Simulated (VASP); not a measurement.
Calculation: PBE GGA, VASP's PBE PAW potentials (set 64) (plane waves; VASP).

Input for VASP

File KPOINTS:
```
K-points
0
gamma
6 7 1
```

**INCAR**
```
SYSTEM = Fe16S
PREC = Normal
ENCUT = 400
EDIFF = 1E-6
NELM = 100
ALGO = Normal
LREAL = .FALSE.
LASPH = .TRUE.
ISMEAR = 1
SIGMA = 0.1
GGA = PE
LMAXMIX = 4
ISPIN = 2
MAGMOM = 2.5 2.5 2.5 2.5 2.5 2.5 2.5 2.5 2.5 2.5 2.5 2.5 2.5 2.5 2.5 2.5 0.0
LORBIT = 11
LWAVE = .FALSE.
LCHARG = .FALSE.
NELMIN = 4
LDIPOL = .TRUE.
IDIPOL = 3
DIPOL = 0.5 0.5 0.5
LVHAR = .TRUE.
```

File POSCAR:
```
Fe16S
5.6674620
  1.0000000144   0.0000000000   0.0000000000
  0.5000000072   0.7071068046   0.0000000000
  0.0000000000   0.0000000000   3.4996845452
Fe S
16 1
Cartesian
  1.0000000144   0.3535534023   1.2195105757
  0.5000000072   0.3535534023   1.2195105757
  0.7500000108   0.0000000000   1.2195105757
  0.2500000036   0.0000000000   1.2195105757
  0.0000000000   0.0000000000   1.5730662068
  0.5000000072   0.0000000000   1.5730662068
  0.2500000036   0.3535534023   1.5730662068
  0.7500000108   0.3535534023   1.5730662068
  1.0000000144   0.3535534023   1.9266183383
  0.5000000072   0.3535534023   1.9266183383
  0.7500000108   0.0000000000   1.9266183383
  0.2500000036   0.0000000000   1.9266183383
  0.0000000000   0.0000000000   2.2801739695
  0.5000000072   0.0000000000   2.2801739695
  0.2500000036   0.3535534023   2.2801739695
  0.7500000108   0.3535534023   2.2801739695
  0.2500000036   0.0883883506   2.5279061394
```

POTCAR, in this order: Fe S (PBE.64 set). Program: vasp_std. Read from the step before: WAVECAR.

Output

OSZICAR:
```
       N       E                     dE             d eps       ncg     rms          rms(c)
DAV:   1    -0.131268613799E+03   -0.13127E+03   -0.11661E-02 17052   0.101E+00    0.666E-01
DAV:   2    -0.132259253433E+03   -0.99064E+00   -0.25453E+00 14472   0.166E+01    0.109E+01
DAV:   3    -0.131252649558E+03    0.10066E+01   -0.26294E+00 13652   0.143E+01    0.314E-01
DAV:   4    -0.131264729189E+03   -0.12080E-01   -0.18731E-02 12388   0.110E+00    0.540E-01
DAV:   5    -0.131264097543E+03    0.63165E-03   -0.41901E-03  9928   0.866E-01    0.120E-01
DAV:   6    -0.131264235177E+03   -0.13763E-03   -0.90909E-04 12388   0.326E-01    0.138E-01
DAV:   7    -0.131264197142E+03    0.38035E-04   -0.33790E-04 10160   0.238E-01    0.829E-02
DAV:   8    -0.131264198697E+03   -0.15556E-05   -0.16332E-04 10340   0.149E-01    0.778E-02
DAV:   9    -0.131264172856E+03    0.25841E-04   -0.67346E-05 10296   0.115E-01    0.290E-02
DAV:  10    -0.131264172908E+03   -0.52276E-07   -0.91489E-06 11540   0.295E-02
   1 F= -.13126417E+03 E0= -.13126592E+03  d E =0.524760E-02  mag=    37.6698
```

OUTCAR:
```
------------------------ aborting loop because EDIFF is reached ----------------------------------------
  FORCE on cell =-STRESS in cart. coord.  units (eV):
  Direction    XX          YY          ZZ          XY          YZ          ZX
  --------------------------------------------------------------------------------------
  Total       -0.8044202     -0.6080516      4.4061780      0.0000000     -0.7338685      0.0000000
  in kB       -2.8609730     -2.1625752     15.6708606      0.0000000     -2.6100514      0.0000000
  external PRESSURE =       3.5491041 kB  Pullay stress =       0.0000000 kB
  volume of cell :      450.48
      direct lattice vectors                 reciprocal lattice vectors
     5.667462082  0.000000000  0.000000000     0.176445821 -0.124766034  0.000000000
     2.833731041  4.007500945  0.000000000     0.000000000  0.249532068  0.000000000
     0.000000000  0.000000000 19.834329172     0.000000000  0.000000000  0.050417637
 POSITION                                       TOTAL-FORCE (eV/Angst)
 -----------------------------------------------------------------------------------
      5.66746      2.00375      6.91153        -0.010709      0.004137      0.021630
      2.83373      2.00375      6.91153         0.010709      0.004137      0.021630
      4.25060      0.00000      6.91153        -0.000000     -0.004736      0.074315
      1.41687      0.00000      6.91153        -0.000000     -0.004807      0.045579
      0.00000      0.00000      8.91529        -0.030763     -0.019050     -0.208216
      2.83373      0.00000      8.91529         0.030763     -0.019050     -0.208216
      1.41687      2.00375      8.91529        -0.000000      0.062032     -0.093380
      4.25060      2.00375      8.91529        -0.000000     -0.028450     -0.122217
      5.66746      2.00375     10.91904         0.025315     -0.036495      0.216633
      2.83373      2.00375     10.91904        -0.025315     -0.036495      0.216633
      4.25060      0.00000     10.91904        -0.000000     -0.024299      0.253685
      1.41687      0.00000     10.91904        -0.000000      0.031715      0.072358
      0.00000      0.00000     12.92280        -1.778398     -0.583244     -1.307450
      2.83373      0.00000     12.92280         1.778398     -0.583244     -1.307450
      1.41687      2.00375     12.92280        -0.000000      1.870831     -1.261113
      4.25060      2.00375     12.92280        -0.000000      0.001400      0.056502
      1.41687      0.50094     14.32681        -0.000000     -0.634380      3.529079
 -----------------------------------------------------------------------------------
    total drift:                               -0.000000      0.000154     -0.000172
  FREE ENERGIE OF THE ION-ELECTRON SYSTEM (eV)
  ---------------------------------------------------
  free  energy   TOTEN  =      -131.2641729083 eV

  energy  without entropy=     -131.2694205075  energy(sigma->0) =     -131.26592211

 total charge

# of ion       s       p       d       tot
------------------------------------------
    1        0.476   0.397   6.216   7.090
    2        0.476   0.397   6.216   7.090
    3        0.477   0.397   6.217   7.091
    4        0.476   0.398   6.215   7.089
    5        0.483   0.531   6.255   7.269
    6        0.483   0.531   6.255   7.269
    7        0.483   0.533   6.249   7.265
    8        0.484   0.532   6.252   7.268
    9        0.482   0.534   6.251   7.267
   10        0.482   0.534   6.251   7.267
   11        0.491   0.538   6.233   7.262
   12        0.483   0.536   6.239   7.257
   13        0.497   0.556   6.339   7.392
   14        0.497   0.556   6.339   7.392
   15        0.494   0.557   6.337   7.387
   16        0.456   0.407   6.200   7.062
   17        1.358   2.400   0.000   3.757
--------------------------------------------------
tot          9.077  10.332 100.065 119.474

 magnetization (x)

# of ion       s       p       d       tot
------------------------------------------
    1       -0.005  -0.017   2.594   2.572
    2       -0.005  -0.017   2.594   2.572
    3       -0.004  -0.017   2.588   2.568
    4       -0.006  -0.017   2.608   2.585
    5       -0.016  -0.056   2.400   2.328
    6       -0.016  -0.056   2.400   2.328
    7       -0.015  -0.055   2.407   2.337
    8       -0.015  -0.056   2.379   2.309
    9       -0.013  -0.051   2.334   2.270
   10       -0.013  -0.051   2.334   2.270
   11       -0.007  -0.053   2.383   2.323
   12       -0.014  -0.050   2.477   2.413
   13       -0.002  -0.019   1.989   1.968
   14       -0.002  -0.019   1.989   1.968
   15       -0.005  -0.024   1.839   1.809
   16       -0.001  -0.009   2.703   2.694
   17       -0.001  -0.044   0.000  -0.045
--------------------------------------------------
tot         -0.140  -0.611  38.020  37.269
```
(Selected blocks of OUTCAR.)

This is a single-point run on an unrelaxed geometry: the electronic loop converged, but no atoms were moved, and the force on S is about 3.6 eV/Å.  The moments were started parallel, and other spin orders were not tried in this run.

The cell is a thin slab with vacuum, built from Fe (bcc): (110) face, S adsorbed.
